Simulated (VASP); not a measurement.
Level of theory: PBE GGA with D3 dispersion (zero damping), VASP's PBE PAW potentials (set 64) (plane waves; VASP).

The input files of a VASP run:

### INCAR
```
ALGO = Normal
EDIFF = 1E-7
ENCUT = 520
GGA = PE
ISIF = 2
ISMEAR = 1
IVDW = 11
LASPH = .TRUE.
LCHARG = .FALSE.
LMAXMIX = 4
LREAL = .FALSE.
LWAVE = .FALSE.
NELM = 100
PREC = Accurate
SIGMA = 0.1
SYSTEM = ZrN
```

File KPOINTS:
```
K-points
0
G
 14 14 14
```

**POSCAR**
```
ZrN
1
    0.0000000000     2.3262418670     2.3262418670
    2.3262418670     0.0000000000     2.3262418670
    2.3262418670     2.3262418670     0.0000000000
Zr N
1 1
Direct
  0.0000000000   0.0000000000   0.0000000000
  0.5000000000   0.5000000000   0.5000000000
```

POTCAR, in this order: Zr_sv N (PBE.64 set). Program: vasp_std.

**Question.** Estimate the energy per atom (σ→0), dispersion energy per cell, pressure, band gap (on the k-mesh).

**Answer.** 
The energy per atom (σ→0) is -10.473 eV/atom and the dispersion energy is -603 meV per cell of two atoms. The band gap (on the k-mesh) comes out as none (metal, semimetal or under 0.01 eV) and the pressure is -13.38 GPa.

File OSZICAR:
```
...
DAV:   7    -0.203685749505E+02    0.90540E-01   -0.12697E+00  3200   0.882E+00    0.573E+00
DAV:   8    -0.203500728350E+02    0.18502E-01   -0.24557E-01  2928   0.445E+00    0.100E+00
DAV:   9    -0.203433259946E+02    0.67468E-02   -0.64314E-02  3268   0.163E+00    0.458E-01
DAV:  10    -0.203428972675E+02    0.42873E-03   -0.47730E-03  2888   0.762E-01    0.218E-01
DAV:  11    -0.203428662405E+02    0.31027E-04   -0.43229E-04  2932   0.227E-01    0.353E-02
DAV:  12    -0.203428625733E+02    0.36672E-05   -0.84968E-06  3460   0.294E-02    0.729E-03
DAV:  13    -0.203428626635E+02   -0.90163E-07   -0.63588E-07  3004   0.747E-03
   1 F= -.20945704E+02 E0= -.20945339E+02  d E =-.109625E-02
```

The compound is ZrN in the rock salt structure. This cell is one point of a volume scan, at 1.06 of the reference volume. The electron count is odd and the run is not spin-polarised, which forces a metal.
